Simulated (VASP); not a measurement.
All values below come from LDA (Ceperley-Alder, Perdew-Zunger), VASP's LDA PAW potentials (set 64) (plane waves; VASP).

VASP input:

**KPOINTS**
```
k-points along high-symmetry lines
15
Line-mode
Reciprocal
  0.000000   0.000000   0.000000 ! GAMMA
  0.500000  -0.500000   0.500000 ! H

  0.500000  -0.500000   0.500000 ! H
  0.000000  -0.000000   0.500000 ! N

  0.000000  -0.000000   0.500000 ! N
  0.000000   0.000000   0.000000 ! GAMMA

  0.000000   0.000000   0.000000 ! GAMMA
  0.250000   0.250000   0.250000 ! P

  0.250000   0.250000   0.250000 ! P
  0.500000  -0.500000   0.500000 ! H

  0.250000   0.250000   0.250000 ! P
  0.000000  -0.000000   0.500000 ! N
```

### INCAR
```
SYSTEM = Rb
PREC = Accurate; ENCUT = 400; LREAL = F
LASPH = T; ICHARG = 11
EDIFF = 1E-7; NELM = 100; ALGO = Normal
LMAXMIX = 4
ISMEAR = 0; SIGMA = 0.05
LWAVE = F; LCHARG = F; LORBIT = 11
```

File POSCAR:
```
Rb
1
   -2.6890972853     2.6890972853     2.6890972853
    2.6890972853    -2.6890972853     2.6890972853
    2.6890972853     2.6890972853    -2.6890972853
Rb
1
Direct
  0.0000000000   0.0000000000   0.0000000000
```

POTCAR, in this order: Rb_sv (LDA.64 set). Program: vasp_std. Read from the step before: CHGCAR.

The resulting files:

**OSZICAR**
```
       N       E                     dE             d eps       ncg     rms          rms(c)
DAV:   1     0.371254530671E+02    0.37125E+02   -0.31767E+03  1440   0.692E+02
DAV:   2     0.634120638417E+00   -0.36491E+02   -0.36099E+02  1536   0.130E+02
DAV:   3    -0.120054898782E+01   -0.18347E+01   -0.18328E+01  2040   0.324E+01
DAV:   4    -0.124320942568E+01   -0.42660E-01   -0.42657E-01  2216   0.409E+00
DAV:   5    -0.124375748204E+01   -0.54806E-03   -0.54805E-03  2144   0.286E-01
DAV:   6    -0.124376318188E+01   -0.56998E-05   -0.56998E-05  2280   0.195E-02
DAV:   7    -0.124376318786E+01   -0.59808E-08   -0.59854E-08  2224   0.975E-04
   1 F= -.12437632E+01 E0= -.12434936E+01  d E =-.539217E-03
```

**OUTCAR**
```
 val. band max:        0.4778384536   @ k =   0.1071  -0.1071   0.5000

 cond. band min:       0.5486354149   @ k =   0.0893   0.0893   0.4107



 k-point     1 :       0.0000    0.0000    0.0000
  band No.  band energies     occupation
      1     -28.5639      2.00000
      2     -12.6427      2.00000
      3     -12.6427      2.00000
      4     -12.6427      2.00000
      5      -2.0444      2.00000
      6       3.8716      0.00000
      7       3.8716      0.00000
      8       3.8717      0.00000

 k-point     2 :       0.0357   -0.0357    0.0357
  band No.  band energies     occupation
      1     -28.5636      2.00000
      2     -12.6457      2.00000
      3     -12.6440      2.00000
      4     -12.6440      2.00000
      5      -2.0090      2.00000
      6       3.8371      0.00000
      7       3.8371      0.00000
      8       3.8929      0.00000

 k-point     3 :       0.0714   -0.0714    0.0714
  band No.  band energies     occupation
      1     -28.5630      2.00000
      2     -12.6543      2.00000
      3     -12.6482      2.00000
      4     -12.6482      2.00000
      5      -1.9037      2.00000
      6       3.7463      0.00000
      7       3.7463      0.00000
      8       3.9563      0.00000

 k-point     4 :       0.1071   -0.1071    0.1071
  band No.  band energies     occupation
      1     -28.5619      2.00000
      2     -12.6674      2.00000
      3     -12.6548      2.00000
      4     -12.6548      2.00000
      5      -1.7314      2.00000
      6       3.6280      0.00000
      7       3.6280      0.00000
      8       4.0643      0.00000

 k-point     5 :       0.1429   -0.1429    0.1429
  band No.  band energies     occupation
      1     -28.5605      2.00000
      2     -12.6835      2.00000
      3     -12.6638      2.00000
      4     -12.6638      2.00000
      5      -1.4966      2.00000
      6       3.5104      0.00000
      7       3.5104      0.00000
      8       3.6423      0.00000
...
```

The density is held fixed in this step, so its total energy and stress have no physical meaning. Rb is a metal: the space between "val. band max" and "cond. band min" is only the spacing of levels at the sampled k-points, not a band gap.

The crystal is elemental Rb in the bcc structure. It was relaxed first, which changed the volume by -14 %.
